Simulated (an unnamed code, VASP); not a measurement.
## Cross-check of ZnS between VASP and the unnamed code

One calculation is typed for both programs; each brings its own data sets. How far apart do they land? The two relaxations start from unlike cells of this crystal (the structure described is the unnamed code's start), so only their ends are compared.

Main program and level: unnamed code; plane waves, with VASP 6.6.1 beside it; PBEsol.

### 1. The starting structure

The structure is hexagonal, space group P6_3mc (No. 186). The conventional cell has a = 3.820 Å, b = 3.820 Å, c = 6.238 Å, α = 90.00°, β = 90.00°, γ = 120.00°. Nearest to Zn lie 4 S at 2.34 Å. Nearest to S lie 4 Zn at 2.34 Å. Farther neighbours and most contacts between anions are not listed.

### 2. The unnamed code: relaxation of cell and atoms, PBEsol

The unnamed code runs on its PAW soft_1 files.

The relaxed volume is the usual yardstick between codes: in a stiff, nearly cubic crystal its relative difference is about their pressure difference at one cell divided by the bulk modulus.

The input, input.yaml:

```yaml
crystal:
  lattice:
    - [3.82, 0.0, 0.0]
    - [-1.91, 3.30821704, 0.0]
    - [0.0, 0.0, 6.23803388]
  atoms:
    - { symbol: Zn, position: [0.33333333, 0.66666667, 0.0] }
    - { symbol: Zn, position: [0.66666667, 0.33333333, 0.5] }
    - { symbol: S, position: [0.33333333, 0.66666667, 0.375] }
    - { symbol: S, position: [0.66666667, 0.33333333, 0.875] }
kpoints:
  mp_grid: { grid: [10, 10, 6] }
scf:
  occupations: { method: fermi_dirac, width: 0.02 }
hamiltonian:
  xc: pbesol
  pseudopotentials: { kind: paw, paw: { folder: soft_1 }, xc_functional: pbe }
basis:
  ecutwfc: 600
output:
  forces: true
  stress: true
relax:
  f_tol: 0.005
  max_steps: 70
  cell: { stress_tol: 0.02, p_target: 0 }
```

Run with:

```
$ dft run input.yaml --threads 4 --pin off --max-ram 10240MiB --backend cpu --events-out ev --progress --plain --runs-dir out
```

Numbers of over 12 decimals in the logs are rounded to 6 here.

Log:

```text
Engine: dft, aarch64-unknown-linux-gnu
Pseudopotentials: kind: paw
Pseudopotential: Zn, paw, valence charge 12, recommended cutoff 420 eV (normal), soft_1/Zn.paw
Pseudopotential: S, paw, valence charge 6, recommended cutoff 420 eV (normal), soft_1/S.paw
Functional definition: PBEsol
  exchange = pbesol_x
  correlation = pbesol_c
Crystal: 4 atoms, lattice volume = 78.832 Å³
Basis set: ecut = 600 eV, 2647 PW (Γ), exchange–correlation on 64×64×100 points (8 copies of the dense FFT grid, shifted against one another)
Bands: 22, of which v1, the nominal top of the filled ones, is band 18 counted from 1 (17 counted from 0)
Symmetry: 12 space group operations
Space group: P63mc (ITA 186), of the structure as read, at distance tolerance 4.3e-5 Å
k-points: 56 of 600 (time reversal used)
Non-local potential: Zn, projectors of the file, l = 0: 2, l = 1: 2, l = 2: 3, l = 3: 1
Non-local potential: S, projectors of the file, l = 0: 2, l = 1: 2, l = 2: 1
PAW form: soft (Blöchl's): semilocal exchange-correlation on the pseudo side does not see the compensation charge
PAW frozen core: Zn, regenerated for the run's functional, and the local potential with it (the file was generated under x = pbe(κ = 0.804, μ = 0.219515), c = pbe(β = 0.066725))
PAW frozen core: S, regenerated for the run's functional, and the local potential with it (the file was generated under x = pbe(κ = 0.804, μ = 0.219515), c = pbe(β = 0.066725))
PAW one-centre angular grid: Zn, 590 points (default); XC on 64 Gauss nodes
PAW one-centre angular grid: S, 110 points (default); XC on 64 Gauss nodes
Initial density: superposition of atomic densities (chi_scale 0.1, normalization cell, long waves kept (reshape's long-wave potential 0.00 eV rms))
Initial wavefunctions: pseudopotential atomic-orbital guess
Functional: x = pbesol(κ = 0.804, μ = 0.123457), c = pbesol(β = 0.046)
SCF iter   1: F=—  HF=-8335.045737 eV  |F-HF|=—  |Δ(HF+E_count)|=         —  Δρ=3.92e-2  dr2=6.77e-1  ethr=3.10e-3  ⟨swp⟩=7.1  Hψ=7122  notcnv=0
preconditioner: auto → Resta (q_TF=auto, 2.394 Å⁻¹)  ε∞=6.3  [insulator: Δε(μ)=2.250 eV  Ē_g=10.898 eV  σ=0.020 eV  W_gap=1.00  n_scr=22 (ndim 8)  ℏωp=25.1 eV  f_vac=0.006  D(μ)=0.00/eV (n_scr^D=0)  ε∞_Penn≈6.3]
SCF iter   2: F=—  HF=-8334.901944 eV  |F-HF|=—  |Δ(HF+E_count)|=   1.44e-1  Δρ=1.58e-2  dr2=1.46e-1  ethr=1.88e-3  ⟨swp⟩=2.1  Hψ=2621  notcnv=0
SCF iter   3: F=—  HF=-8334.879637 eV  |F-HF|=—  |Δ(HF+E_count)|=   2.23e-2  Δρ=9.90e-3  dr2=4.90e-2  ethr=4.06e-4  ⟨swp⟩=2.0  Hψ=2352  notcnv=0
SCF iter   4: F=—  HF=-8334.866543 eV  |F-HF|=—  |Δ(HF+E_count)|=   1.31e-2  Δρ=3.31e-3  dr2=5.61e-3  ethr=1.36e-4  ⟨swp⟩=2.0  Hψ=2800  notcnv=0
SCF iter   5: F=—  HF=-8334.868319 eV  |F-HF|=—  |Δ(HF+E_count)|=   1.78e-3  Δρ=4.96e-4  dr2=2.49e-4  ethr=1.56e-5  ⟨swp⟩=2.5  Hψ=2325  notcnv=0
SCF iter   6: F=—  HF=-8334.868560 eV  |F-HF|=—  |Δ(HF+E_count)|=   2.41e-4  Δρ=2.91e-4  dr2=7.47e-5  ethr=6.92e-7  ⟨swp⟩=2.5  Hψ=2206  notcnv=0
SCF iter   7: F=—  HF=-8334.868643 eV  |F-HF|=—  |Δ(HF+E_count)|=   8.30e-5  Δρ=9.46e-5  dr2=3.27e-6  ethr=2.08e-7  ⟨swp⟩=2.1  Hψ=2203  notcnv=0
SCF iter   8: F=—  HF=-8334.868647 eV  |F-HF|=—  |Δ(HF+E_count)|=   4.98e-6  Δρ=2.69e-5  dr2=3.18e-7  ethr=9.08e-9  ⟨swp⟩=2.0  Hψ=2130  notcnv=0
SCF iter   9: F=-8334.868648 eV  HF=-8334.868648 eV  |F-HF|=4.79e-9  |Δ(HF+E_count)|=   2.23e-7  Δρ=2.51e-6  dr2=6.16e-9  ethr=2.78e-10  ⟨swp⟩=5.0  Hψ=5362  notcnv=0
SCF 1 converged in 9 iterations: F = -8334.868648 eV  dr2 = 6.16e-9
  greatest PAW one-centre occupation: 0.983 electrons in one spin orbital (limit 2), on the Zn atom at site 1 (counted from 0), in its partial waves of l = 2
relax step   1: F+E_penalty+E_count = -8334.86864772 eV  Δ(F+E_penalty+E_count) = +0.000e0 eV  max|allowed force component| = 7.542e-3 eV/Å  Δτ_max = 0.0000 Å  P = -1.834 GPa  Ω = 78.832 Å³  (9 SCF iters, dr2 threshold 1.00e-7 eV, accepted)
[...]
relax step   2: F+E_penalty+E_count = -8334.87836448 eV  Δ(F+E_penalty+E_count) = -9.717e-3 eV  max|allowed force component| = 4.576e-3 eV/Å  Δτ_max = 0.0019 Å  P = -0.782 GPa  Ω = 77.693 Å³  energy of the carried Pulay correction = +4.942e-5 eV  (5 SCF iters, dr2 threshold 4.00e-7 eV, accepted)
[...]
relax step   3: F+E_penalty+E_count = -8334.88037596 eV  Δ(F+E_penalty+E_count) = -2.011e-3 eV  max|allowed force component| = 5.776e-4 eV/Å  Δτ_max = 0.0008 Å  P = +0.035 GPa  Ω = 76.869 Å³  energy of the carried Pulay correction = +8.562e-5 eV  (5 SCF iters, dr2 threshold 4.00e-7 eV, accepted)
[...]
relax step   4: F+E_penalty+E_count = -8334.88037827 eV  Δ(F+E_penalty+E_count) = -2.310e-6 eV  max|allowed force component| = 3.806e-4 eV/Å  Δτ_max = 0.0001 Å  P = -0.001 GPa  Ω = 76.904 Å³  energy of the carried Pulay correction = +8.409e-5 eV  (5 SCF iters, dr2 threshold 3.26e-9 eV, accepted)
[...]
relax step   5: F+E_penalty+E_count = -8334.88029384 eV  Δ(F+E_penalty+E_count) = +8.443e-5 eV  max|allowed force component| = 3.804e-4 eV/Å  Δτ_max = 0.0000 Å  P = -0.001 GPa  Ω = 76.904 Å³  stress off target by 1.45e-3 GPa  SCF on the basis re-selected at this cell (its energy is not comparable with the rows above)  (6 SCF iters)
basis re-selected at this cell: Δ(F+E_penalty+E_count) = +8.443e-5 eV, ΔP = +0.000 GPa vs the last step (what re-selecting the basis moved, of the pressure what is left beyond the Pulay correction that the steps carried, after the strain that the cell walked since its last selection, with what the two solves' SCF thresholds leave and, on support functions, any second-order correction that the steps lacked; it is no m [...]
SCF converged after 6 iterations
Free energy (F): -8334.880294 eV
Harris-Foulkes:  -8334.880294 eV  (|F-HF|=1.82e-12)
Internal energy: -8334.880294 eV  (E = F + TS)
E sigma→0 (E₀):  -8334.880294 eV
Fermi energy:    7.111196 eV
--- Per-component energies (eV) ---
  E_band       = 13.538412
  E_kinetic    = 507.353115
  E_local      = -4510.236564  (includes V_loc(G=0)·N_el)
  E_nonlocal   = 1713.011115
  E_hartree    = 1716.186167
  E_xc         = -332.008412
  E_vxc        = -268.511331  (∫ρ·V_xc dr)
  E_paw        = -4905.500330  (= ΣΔE_a)
  E_vpaw       = -860.450293  (= ΣTr[D̂ρ^β])
  E_aug_tail   = 0.000028  (compensation charges beyond the density's cutoff)
  E_ewald      = -2525.404024
  E_core_change = 1.718610  (= ΣΔE_core)
  E_smearing   = -0.000000  (= −TS)
  E_closure    = 0.000000  (closes the sum)
  Σ components = -8334.880294   (vs F -8334.880294, Δ=0.00e0)
--- Forces (eV/Å), atoms counted from 1 ---
  atom   1  Zn     0.00000000     0.00000000    -0.00038047
  atom   2  Zn     0.00000000    -0.00000000    -0.00038047
  atom   3  S      0.00000000     0.00000000     0.00038042
  atom   4  S      0.00000000     0.00000000     0.00038042
  max |Σ_I F_I| component: 1.00e-7 eV/Å
--- Stress (GPa, compression-positive) ---
       -0.001447       0.000000       0.000000
        0.000000      -0.001447       0.000000
        0.000000       0.000000       0.000784
  P = ⅓ Tr σ = -0.0007 GPa (-0.007 kbar)
--- Relaxed structure (4 steps of the walk, 4 accepted, 1 SCFs on fresh bases) ---
  F+E_penalty+E_count = -8334.88029384 eV   max|allowed force component| = 3.804e-4 eV/Å   (the final SCF, on the basis selected at the relaxed cell)
  cell:  # Å, volume = 76.9039 Å³
    - [3.782158, 0.0, 0]
    - [-1.891079, 3.275445, 0]
    - [0, 0, 6.207808]
  atoms:
    - { symbol: Zn, position: [0.333333, 0.666667, 0.000419909] }
    - { symbol: Zn, position: [0.666667, 0.333333, 0.500420] }
    - { symbol: S, position: [0.333333, 0.666667, 0.374580] }
    - { symbol: S, position: [0.666667, 0.333333, 0.874580] }
```

Together with a second run for the bands and any earlier pass of the relaxation (not shown), it took 49 s on 4 threads of Arm Neoverse N1, shared host.

### 3. VASP: relaxation of cell and atoms, PBEsol

Its own start cell and the same functional, mesh and smearing now go to VASP, with its own data sets.

Lines of VASP's logs that name or quote its potential files are left out.

The input, INCAR:

```
SYSTEM = ZnS
PREC = Accurate
ENCUT = 500
EDIFF = 1E-07
NELM = 120
ISMEAR = -1
SIGMA = 0.02
LREAL = .FALSE.
ALGO = Normal
GGA = PS
NBANDS = 24
LORBIT = 11
LWAVE = .FALSE.
LCHARG = .FALSE.
ISIF = 3
IBRION = 2
NSW = 80
EDIFFG = -0.005
LASPH = .TRUE.
GGA_COMPAT = .FALSE.
NELMIN = 4
EFERMI = MIDGAP
KPAR = 4
```

The input, POSCAR:

```
ZnS
1.0
    3.7858249537      0.0000000000      0.0000000000
   -1.8929124769      3.2786205818      0.0000000000
    0.0000000000      0.0000000000      6.2139820481
Zn S
2 2
Direct
    0.3333333433      0.6666666767      0.0004350485
    0.6666666767      0.3333333433      0.5004350485
    0.3333333433      0.6666666767      0.3745649515
    0.6666666767      0.3333333433      0.8745649515
```

The input, KPOINTS:

```
Automatic mesh
0
Gamma
10 10 6
0 0 0
```

Potentials, in the order of the species: Zn and S (PBE family, release 64).

Run with:

```
$ mpirun -np 4 vasp_std
```

Log:

```text
[banner, memory and clock lines left out]
running    4 mpi-ranks, on    1 nodes
 distrk:  each k-point on    1 cores,    4 groups
 distr:  one band on    1 cores,    1 groups

 POSCAR found type information on POSCAR ZnS
 POSCAR found :  2 types and       4 ions
|                                                                             |
|               ----> ADVICE to this user running VASP <----                  |
|                                                                             |
|     You enforced a specific xc type in the INCAR file but a different       |
|     [... a line on the potential file left out ...]
|     I HOPE YOU KNOW WHAT YOU ARE DOING!                                     |
|                                                                             |

 LDA part: xc-table for (Slater+PW92), standard interpolation
 POSCAR, INCAR and KPOINTS ok, starting setup
 FFT: planning ... GRIDC
 FFT: planning ... GRID_SOFT
 FFT: planning ... GRID
 WAVECAR not read
 entering main loop
       N       E                     dE             d eps       ncg     rms          rms(c)
DAV:   1     0.233109127405E+03    0.23311E+03   -0.17054E+04  2688   0.177E+03
DAV:   2     0.526120942281E+01   -0.22785E+03   -0.21949E+03  2840   0.359E+02
DAV:   3    -0.155486774407E+02   -0.20810E+02   -0.20699E+02  3368   0.110E+02
DAV:   4    -0.159749734519E+02   -0.42630E+00   -0.42606E+00  3072   0.163E+01
DAV:   5    -0.159828320107E+02   -0.78586E-02   -0.78577E-02  3440   0.213E+00    0.988E+00
DAV:   6    -0.151668496918E+02    0.81598E+00   -0.20005E+00  3744   0.438E+01    0.757E+00
DAV:   7    -0.151813652669E+02   -0.14516E-01   -0.15559E+00  2912   0.743E+00    0.328E+00
DAV:   8    -0.151673507557E+02    0.14015E-01   -0.54416E-02  3728   0.296E+00    0.952E-01
DAV:   9    -0.151668925263E+02    0.45823E-03   -0.16054E-02  3784   0.205E+00    0.235E-01
DAV:  10    -0.151669911090E+02   -0.98583E-04   -0.86951E-04  3568   0.363E-01    0.145E-01
DAV:  11    -0.151671172254E+02   -0.12612E-03   -0.23081E-04  3128   0.182E-01    0.102E-01
DAV:  12    -0.151671128219E+02    0.44035E-05   -0.53631E-05  3376   0.137E-01    0.121E-02
DAV:  13    -0.151671148180E+02   -0.19961E-05   -0.63236E-06  3216   0.140E-02    0.391E-03
DAV:  14    -0.151671149056E+02   -0.87613E-07   -0.61737E-07  3096   0.625E-03
   1 F= -.15167115E+02 E0= -.15167115E+02  d E =-.151671E+02
 curvature:   0.00 expect dE= 0.000E+00 dE for cont linesearch  0.000E+00
 trial: gam= 0.00000 g(F)=  0.409E-06 g(S)=  0.223E-04 ort = 0.000E+00 (trialstep = 0.100E+01)
 search vector abs. value=  0.227E-04
 bond charge predicted
       N       E                     dE             d eps       ncg     rms          rms(c)
DAV:   1    -0.151674176779E+02   -0.30286E-03   -0.41513E-03  3192   0.116E+00    0.130E-01
DAV:   2    -0.151671566164E+02    0.26106E-03   -0.10566E-03  3160   0.782E-01    0.496E-02
DAV:   3    -0.151671268800E+02    0.29736E-04   -0.45040E-05  2872   0.507E-02    0.238E-02
DAV:   4    -0.151671191490E+02    0.77309E-05   -0.61927E-06  3688   0.210E-02    0.131E-02
DAV:   5    -0.151671182631E+02    0.88596E-06   -0.11817E-06  4056   0.202E-02    0.233E-03
DAV:   6    -0.151671183020E+02   -0.38885E-07   -0.89685E-07  2880   0.995E-03
   2 F= -.15167118E+02 E0= -.15167118E+02  d E =-.339638E-05
 trial-energy change:   -0.000003  1 .order   -0.000008   -0.000023    0.000007
 step:   0.5413(harm=  0.7616)  dis= 0.00004  next Energy=   -15.167120 (dE=-0.546E-05)
 reached required accuracy - stopping structural energy minimisation
```

Parts of OUTCAR (step 3):

```text
ion  position               nearest neighbor table
   1  0.333  0.667  0.000-   4 2.32   4 2.32   4 2.32   3 2.32
   2  0.667  0.333  0.500-   3 2.32   3 2.32   3 2.32   4 2.32
   3  0.333  0.667  0.375-   2 2.32   2 2.32   2 2.32   1 2.32
   4  0.667  0.333  0.875-   1 2.32   1 2.32   1 2.32   2 2.32

  LATTYP: Found a hexagonal cell.
 ALAT       =     3.7858249537
 C/A-ratio  =     1.6413812377

 Subroutine GETGRP returns: Found 12 space group operations
 (whereof  6 operations were pure point group operations)

The static configuration has the point symmetry C_3v.
 The point group associated with its full space group is C_6v.

 Found     56 irreducible k-points:

   k-points           NKPTS =     56   k-points in BZ     NKDIM =     56   number of bands    NBANDS=     24

   dimension x,y,z NGX =    28 NGY =   28 NGZ =   48
   dimension x,y,z NGXF=    56 NGYF=   56 NGZF=   96

   ENCUT  =  500.0 eV  36.75 Ry    6.06 a.u.   6.90  6.90 11.33*2*pi/ulx,y,z

   NELECT =      36.0000    total number of electrons

 k-points in reciprocal lattice and weights: Automatic mesh
   0.00000000  0.00000000  0.00000000       0.002
   0.10000000 -0.00000000  0.00000000       0.010
   0.20000000 -0.00000000  0.00000000       0.010
   0.30000000 -0.00000000  0.00000000       0.010
   0.40000000 -0.00000000  0.00000000       0.010
   0.50000000 -0.00000000  0.00000000       0.005
   0.10000000  0.10000000  0.00000000       0.010
   0.20000000  0.10000000  0.00000000       0.020
   0.30000000  0.10000000  0.00000000       0.020
[...]
0.40000000  0.20000000  0.50000000       0.010
   0.30000000  0.30000000  0.50000000       0.010

 average (electrostatic) potential at core
       1 -35.9188       2 -35.9188       3 -88.5162       4 -88.5162

 E-fermi :   3.3343

 k-point     1 :       0.0000    0.0000    0.0000
  band No.  band energies     occupation
    ...
     14       1.3239      2.00000
     15       1.3239      2.00000
     16       2.1691      2.00000
     17       2.2585      2.00000
     18       2.2585      2.00000
     19       4.4101      0.00000
     20       5.2835      0.00000
     21       8.4653      0.00000
     22       8.4653      0.00000
     23       8.7194      0.00000
    ...

 k-point     2 :       0.1000   -0.0000    0.0000
  band No.  band energies     occupation
    ...
     14       0.7649      2.00000
     15       1.1563      2.00000
     16       1.6233      2.00000
     17       2.0786      2.00000
     18       2.1696      2.00000
     19       4.9851      0.00000
     20       5.7910      0.00000
     21       8.1362      0.00000
     22       8.6687      0.00000
     23       8.9266      0.00000
    ...

 k-point     3 :       0.2000   -0.0000    0.0000
  band No.  band energies     occupation
    ...
     14      -0.3239      2.00000
     15       0.5294      2.00000
     16       0.7668      2.00000
     17       1.7929      2.00000
     18       1.9314      2.00000
     19       5.8288      0.00000
     20       6.3274      0.00000
     21       7.9824      0.00000
     22       8.8508      0.00000
     23       9.0612      0.00000
    ...

  Total        0.0083289      0.0083289      0.0069159     -0.0000000      0.0000000      0.0000000
  in kB        0.1731659      0.1731659      0.1437889     -0.0000000      0.0000000      0.0000000
  external PRESSURE =       0.1633736 kB  Pullay stress =       0.0000000 kB

  energy-cutoff  :      500.00
  volume of cell :       77.06
      direct lattice vectors                 reciprocal lattice vectors
     3.784605795  0.000000000  0.000000000     0.264228312  0.152552287 -0.000000000
    -1.892302898  3.277564760 -0.000000000    -0.000000000  0.305104574 -0.000000000
     0.000000000  0.000000000  6.212435483    -0.000000000  0.000000000  0.160967466

 POSITION                                       TOTAL-FORCE (eV/Angst)
 -----------------------------------------------------------------------------------
      0.00000      2.18504      0.00263         0.000000     -0.000000      0.000123
      1.89230      1.09252      3.10885         0.000000      0.000000      0.000123
      0.00000      2.18504      2.32703         0.000000      0.000000     -0.000123
      1.89230      1.09252      5.43325        -0.000000     -0.000000     -0.000123
 -----------------------------------------------------------------------------------
    total drift:                               -0.000013     -0.000022      0.000441

  FREE ENERGIE OF THE ION-ELECTRON SYSTEM (eV)
  ---------------------------------------------------
  free  energy   TOTEN  =       -15.1671183020 eV

  energy  without entropy=      -15.1671183020  energy(sigma->0) =      -15.16711830

 reached required accuracy - stopping structural energy minimisation

 total charge
# of ion       s       p       d       tot
------------------------------------------
    1        0.530   0.502   9.801  10.834
    2        0.530   0.502   9.801  10.834
    3        1.308   2.423   0.000   3.731
    4        1.308   2.423   0.000   3.731
--------------------------------------------------
tot          3.677   5.850  19.603  29.130

[... 3 further parts left out ...]
```

The run keeps the 12 symmetry operations of its start, so it cannot find a distortion of lower symmetry.

### 4. Comparison

Known differences besides the potentials themselves: the cutoff is 600 eV in the unnamed code and 500 eV in VASP; the unnamed code makes its cores anew for this functional, VASP keeps those of its PBE data sets; the unnamed code adds a Pulay correction to the stress that steers its cell, VASP none. Total energies have different zeros and are not compared.

Both answers:

| quantity | unnamed code | VASP | difference |
| --- | --- | --- | --- |
| volume (Å³) | 76.90 | 77.06 | -0.20 % |
| edge a after relaxation, in the typed setting (Å) | 3.782 | 3.785 | -0.06 % |
| edge c after relaxation, in the typed setting (Å) | 6.208 | 6.212 | -0.07 % |

### 5. Results

| Property | Result |
| --- | --- |
| difference in volume (relaxation of cell and atoms, PBEsol) | -0.20 % |

**Reading.** The difference in volume is -0.20 % (relaxation of cell and atoms, PBEsol), within the 1.2 % picked in this series as the mark of a large difference, as far as the stopping tolerances let one tell. 3 further pairs of this series are not shown here. Such differences can come from data sets, numerical settings and the points named under the comparisons, not from the functional's error against experiment.

[Lines on the potential files, build, host, timing and source positions are cut from VASP's logs without a mark.]

[Logs are printed without paths, hosts, clocks, repeated set-up lines and the standing remarks that a program may print on its own settings, such as how far it seeks lower states.]

[Hosts, paths, dates, database ids (printed as entryN), source tags and the programs' standing remarks are cut or masked in the printed files.]

[VASP runs that did not converge can be left out without a line of their own.]
